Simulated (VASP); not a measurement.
Given:

```yaml
crystal:
  lattice:
    - [0.00000, 3.24215, 3.24215]
    - [3.24215, 0.00000, 3.24215]
    - [3.24215, 3.24215, 0.00000]
  atoms:
    - { symbol: Cd, position: [0.00000, 0.00000, 0.00000] }
    - { symbol: Te, position: [0.25000, 0.25000, 0.25000] }
```

These are PBEsol GGA, VASP's PBE PAW potentials (set 64) (plane waves; VASP) values and carry that method's errors. Settings: 480 eV cut-off, 6×6×6 Γ-centred mesh, Gaussian smearing of 0.050 eV, potentials Cd Te.

Each relaxation starts from this cell; other phases were not tried.

Q: The cell is relaxed at 5 GPa. What happens?

A: The volume per atom goes from 34.08 to 31.17 Å³ (-8.5 %), and the cell becomes a = b = c = 6.294 Å, α = β = γ = 90.00°, space group F-43m. The gap on the mesh goes from 0.66 to 0.93 eV.

Q: The cell is relaxed at 10 GPa. What happens?

A: The volume per atom goes from 34.08 to 29.12 Å³ (-14.5 %), and the cell becomes a = b = c = 6.153 Å, α = β = γ = 90.00°, space group F-43m. The gap on the mesh goes from 0.66 to 1.14 eV.

Failed runs are left out, and for metals the shear rows, which the mesh's noise covers.

The compound is CdTe in the zinc blende structure.
